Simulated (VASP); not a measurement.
# CdO3 (Pm-3m) in VASP: further runs

Runs on CdO3. Level: PBE. Tasks: single point, relaxation of cell and atoms.

All numbers are computed with VASP 6.6.1; they aren't measurements. Logs are shortened: lines on timing, memory, paths and dates and some standing lists are left out, and cuts for length are marked.

### 1 The cell of the first run

The structure is cubic, space group Pm-3m (No. 221). Conventional cell: a = 4.176 Å, b = 4.176 Å, c = 4.176 Å, α = 90.00°, β = 90.00°, γ = 90.00°. Cd (site symmetry m-3m) has 6 O at 2.09 Å within 2.8 Å. Within 2.8 Å of O (site symmetry 4/mmm) lie 2 Cd at 2.09 Å.

### 2 Single point, PBE

Input file INCAR:

```
SYSTEM = CdO3
PREC = Accurate
ENCUT = 600
EDIFF = 1E-6
ISMEAR = 0
SIGMA = 0.1
LREAL = .False.
LASPH = .True.
NELM = 120
ALGO = Normal
ISIF = 2
LWAVE = .False.
LCHARG = .True.
GGA = PE
LELF = .True.
LVHAR = .True.
NBANDS = 23
GGA_COMPAT = .False.
```

Input file KPOINTS:

```
Automatic mesh
0
Gamma
  12 12 12
  0 0 0
```

Input file POSCAR:

```
CdO3
1.0
    4.1763430496      0.0000000000      0.0000000000
    0.0000000000      4.1763430496      0.0000000000
    0.0000000000      0.0000000000      4.1763430496
Cd O
1 3
Direct
    0.0000000000      0.0000000000      0.0000000000
    0.5000000000      0.0000000000      0.0000000000
    0.0000000000      0.5000000000      0.0000000000
    0.0000000000      0.0000000000      0.5000000000
```

Potentials or basis: VASP PAW PBE potentials, release 64 (Cd, O).

Started as:

```bash
> cat potpaw_PBE.64/Cd/POTCAR potpaw_PBE.64/O/POTCAR > POTCAR
> mpirun -np 1 vasp_std > vasp.out
```

OUTCAR:

```text
SYSTEM = CdO3
   PREC = Accurate
   ENCUT = 600
   EDIFF = 1E-6
   ISMEAR = 0
   LREAL = .False.
   LASPH = .True.
   NELM = 120
   ISIF = 2
   GGA = PE

 ion  position               nearest neighbor table
   1  0.000  0.000  0.000-   2 2.09   3 2.09   4 2.09   4 2.09   3 2.09   2 2.09
   2  0.500  0.000  0.000-   1 2.09   1 2.09
   3  0.000  0.500  0.000-   1 2.09   1 2.09
   4  0.000  0.000  0.500-   1 2.09   1 2.09

  LATTYP: Found a simple cubic cell.
 ALAT       =     4.1763430496

  Lattice vectors:

 A1 = (   4.1763430496,   0.0000000000,   0.0000000000)
 A2 = (   0.0000000000,   4.1763430496,   0.0000000000)
 A3 = (   0.0000000000,   0.0000000000,   4.1763430496)

Analysis of symmetry for initial positions (statically):
=====================================================================
 Subroutine PRICEL returns:
 Original cell was already a primitive cell.

 Routine SETGRP: Setting up the symmetry group for a
 simple cubic supercell.

 Subroutine GETGRP returns: Found 48 space group operations
 (whereof 48 operations were pure point group operations)
 out of a pool of 48 trial point group operations.

The static configuration has the point symmetry O_h .

Analysis of symmetry for dynamics (positions and initial velocities):
=====================================================================
 Subroutine PRICEL returns:
 Original cell was already a primitive cell.

 Routine SETGRP: Setting up the symmetry group for a
 simple cubic supercell.

 Subroutine GETGRP returns: Found 48 space group operations
 (whereof 48 operations were pure point group operations)
 out of a pool of 48 trial point group operations.

The dynamic configuration has the point symmetry O_h .

 Subroutine INISYM returns: Found 48 space group operations
 (whereof 48 operations are pure point group operations),
 and found     1 'primitive' translations

----------------------------------------------------------------------------------------

                                     Primitive cell

  volume of cell :      72.8431

  direct lattice vectors                    reciprocal lattice vectors
     4.176343050  0.000000000  0.000000000     0.239443932  0.000000000  0.000000000
     0.000000000  4.176343050  0.000000000     0.000000000  0.239443932  0.000000000
     0.000000000  0.000000000  4.176343050     0.000000000  0.000000000  0.239443932

[... 86 lines left out ...]
   NELM   =    120;   NELMIN=  2; NELMDL= -5     # of ELM steps
   EDIFF  = 0.1E-05   stopping-criterion for ELM
   LREAL  =      F    real-space projection
   EDIFFG = 0.1E-04   stopping-criterion for IOM
   NSW    =      0    number of steps for IOM
   IBRION =     -1    ionic relax: 0-MD 1-quasi-New 2-CG
   NFREE  =      0    steps in history (QN), initial steepest desc. (CG)
   ISIF   =      2    stress and relaxation
   ISYM   =      2    0-nonsym 1-usesym 2-fastsym
   POTIM  = 0.5000    time-step for ionic-motion
   TEBEG  =    0.0;   TEEND  =   0.0 temperature during run
   PSTRESS=    0.0 pullay stress
   NELECT =      30.0000    total number of electrons
   NUPDOWN=      -1.0000    fix difference up-down
   EMIN   =  10.00;   EMAX   =-10.00  energy-range for DOS
   EFERMI =   0.00;   METHOD = LEGACY
   ISMEAR =     0;   SIGMA  =   0.10  broadening in eV -4-tet -1-fermi 0-gaus
   EFERMI_NEDOS =   21; number of points for ismear=-14 and -15
   IALGO  =     38    algorithm
   IMIX   =      4    mixing-type and parameters
     AMIX     =   0.40;   BMIX     =  1.00
     AMIX_MAG =   1.60;   BMIX_MAG =  1.00
  volume/ion in A,a.u.               =      18.21       122.89
  Fermi-wavevector in a.u.,A,eV,Ry     =   1.218014  2.301713 20.185046  1.483559
  Thomas-Fermi vector in A             =   2.353315
   LORBIT       =      0    0 simple, 1 ext, 2 COOP (PROOUT), +10 PAW based schemes
   GGA     = PE    functional components
   LHFCALC =     F    Hartree Fock is set to
   AEXX    =    0.0000 exact exchange contribution
   IVDW    =     0    specifies the selected vdW correction
   LEPSILON=     F    determine dielectric tensor
   LRPA    =     F    only Hartree local field effects (RPA)
 non-spin polarized calculation
 Gauss-broadening in eV      SIGMA  =   0.10
  energy-cutoff  :      600.00
  volume of cell :       72.84
 maximum number of plane-waves:      2469
 NGX is ok and might be reduce to    36
   NGX = 17   NGY = 17   NGZ = 17

 number of electron      30.0000006 magnetization

 Free energy of the ion-electron system (eV)
  ---------------------------------------------------
  ext. energy  EPLUGINS =         0.00000000
  ---------------------------------------------------
  free energy    TOTEN  =       -11.48974843 eV

  energy without entropy =      -11.44214289  energy(sigma->0) =      -11.46594566

 E-fermi :  -3.1475     XC(G=0):  -8.2350

 val. band max:       -3.1480041730   @ k =   0.5000   0.3333   0.1667
 cond. band min:      -3.1455102759   @ k =   0.4167   0.4167   0.1667
 fundamental gap:      0.0024938970
 Fermi energy:        -3.1474664713

 k-point     1 :       0.0000    0.0000    0.0000
  band No.  band energies     occupation
      1     -19.9170      2.00000
      2     -19.2462      2.00000
      3     -19.2462      2.00000
      4      -9.6020      2.00000
      5      -9.6020      2.00000
      6      -9.6020      2.00000
[... 613 lines left out ...]
     22      11.4455      0.00000
     23      11.9891      0.00000

 [... further k-points ...]

------------------------ aborting loop because EDIFF is reached ----------------------------------------

  FORCE on cell =-STRESS in cart. coord.  units (eV):
  Direction    XX          YY          ZZ          XY          YZ          ZX
  --------------------------------------------------------------------------------------
  -------------------------------------------------------------------------------------
  Total        0.6413731      0.6413731      0.6413731      0.0000000     -0.0000000     -0.0000000
  in kB       14.1069409     14.1069409     14.1069409      0.0000000     -0.0000000     -0.0000000
  external PRESSURE =      14.1069409 kB  Pullay stress =       0.0000000 kB

 VOLUME and BASIS-vectors are now :
 -----------------------------------------------------------------------------
  energy-cutoff  :      600.00
  volume of cell :       72.84
      direct lattice vectors                 reciprocal lattice vectors
     4.176343050  0.000000000  0.000000000     0.239443932  0.000000000  0.000000000
     0.000000000  4.176343050  0.000000000     0.000000000  0.239443932  0.000000000
     0.000000000  0.000000000  4.176343050     0.000000000  0.000000000  0.239443932

 POSITION                                       TOTAL-FORCE (eV/Angst)
 -----------------------------------------------------------------------------------
      0.00000      0.00000      0.00000         0.000000      0.000000      0.000000
      2.08817      0.00000      0.00000         0.000000      0.000000      0.000000
      0.00000      2.08817      0.00000         0.000000      0.000000      0.000000
      0.00000      0.00000      2.08817         0.000000      0.000000      0.000000
 -----------------------------------------------------------------------------------
    total drift:                                0.000000      0.000000     -0.000000

  FREE ENERGIE OF THE ION-ELECTRON SYSTEM (eV)
  ---------------------------------------------------
  free  energy   TOTEN  =       -11.4897484337 eV

  energy  without entropy=      -11.4421428922  energy(sigma->0) =      -11.46594566
```

Wall time 54 s (1 thread of Intel Xeon 6975P-C (Granite Rapids), shared host); peak memory 0.3 GiB.

What came out:

```
Free energy            : -11.4897 eV
Pressure               : 1.4 GPa
Band gap on the k mesh : zero (band 15 reaches -2.78 eV, above the bottom of band 16 at -3.43 eV)
```

Levels at points of the mesh, in eV from the Fermi level:
| k point | band 13 | band 14 | band 15 | band 16 | band 17 | band 18 |
| --- | --- | --- | --- | --- | --- | --- |
| (0.00, 0.00, 0.00) | -0.28 | -0.28 | -0.28 | -0.28 | -0.28 | 5.74 |
| (0.50, 0.00, 0.00) | -0.42 | -0.27 | -0.27 | -0.18 | -0.18 | 8.46 |
| (0.50, 0.50, 0.00) | -0.78 | -0.16 | -0.16 | 0.36 | 1.53 | 10.53 |
| (0.50, 0.50, 0.50) | 0.37 | 0.37 | 0.37 | 1.54 | 1.54 | 10.60 |

### 3 Relaxation of cell and atoms, PBE

This run uses another cell than the first one, of 17.98 Å³/atom, 0.987 times its volume.

Input file INCAR:

```
SYSTEM = CdO3
PREC = Accurate
ENCUT = 600
EDIFF = 1E-7
ISMEAR = 0
SIGMA = 0.1
LREAL = .FALSE.
LASPH = .TRUE.
NELM = 120
ALGO = Normal
ISIF = 3
LWAVE = .FALSE.
LCHARG = .FALSE.
GGA = PE
IBRION = 2
NSW = 100
EDIFFG = -0.01
GGA_COMPAT = .FALSE.
NELMIN = 4
```

Input file KPOINTS:

```
regular mesh
0
G
  12 12 12
  0 0 0
```

Input file POSCAR:

```
CdO3
1.0
    4.1582820586      0.0000000000      0.0000000000
    0.0000000000      4.1582820586      0.0000000000
    0.0000000000      0.0000000000      4.1582820586
Cd O
1 3
Direct
    0.0000000000      0.0000000000      0.0000000000
    0.5000000000      0.0000000000      0.0000000000
    0.0000000000      0.5000000000      0.0000000000
    0.0000000000      0.0000000000      0.5000000000
```

Potentials or basis: VASP PAW PBE potentials, release 64 (Cd, O).

Started as:

```bash
> cat potpaw_PBE.64/Cd/POTCAR potpaw_PBE.64/O/POTCAR > POTCAR
> mpirun -np 1 vasp_std > vasp.out
```

Run time: 74 s. Hardware: 1 thread of Intel Xeon 6975P-C (Granite Rapids), shared host; peak memory 0.29 GiB.

It converged, with:

| Quantity | Value |
| --- | --- |
| Free energy | -11.4961 eV |
| Relaxed volume | 18.64 Å³/atom |
| Relaxed cell | a = 4.209 Å, b = 4.209 Å, c = 4.209 Å, α = 90.00°, β = 90.00°, γ = 90.00° |
| Space group after relaxing (to 0.05 Å) | Pm-3m (No. 221) |
| Energy gained by relaxing | 4.6 meV/atom |
| Ionic steps | 2 |
| Pressure after relaxing | 0.1 GPa |
| Band gap on the k mesh | zero (band 15 reaches -2.91 eV, above the bottom of band 16 at -3.53 eV) |

Step by step:
| step | energy change (eV) | largest force (eV/Å) | pressure (GPa) | volume (Å³) |
| --- | --- | --- | --- | --- |
| 1 | 0.0000 | 0.0000 | 2.25 | 71.90 |
| 2 | -0.0186 | 0.0000 | 0.07 | 74.56 |

Final structure:
```
Cd O
1.0
     4.20887    0.00000    0.00000
     0.00000    4.20887    0.00000
     0.00000    0.00000    4.20887
Cd O
1 3
Direct
  0.00000 0.00000 0.00000
  0.50000 0.00000 0.00000
  0.00000 0.50000 0.00000
  0.00000 0.00000 0.50000
```

Levels at points of the mesh, in eV from the Fermi level:
| k point | band 13 | band 14 | band 15 | band 16 | band 17 | band 18 |
| --- | --- | --- | --- | --- | --- | --- |
| (0.00, 0.00, 0.00) | -0.27 | -0.27 | -0.26 | -0.26 | -0.26 | 5.57 |
| (0.50, 0.00, 0.00) | -0.40 | -0.25 | -0.25 | -0.17 | -0.17 | 8.24 |
| (0.50, 0.50, 0.00) | -0.74 | -0.16 | -0.16 | 0.35 | 1.44 | 10.26 |
| (0.50, 0.50, 0.50) | 0.36 | 0.36 | 0.36 | 1.44 | 1.44 | 10.59 |
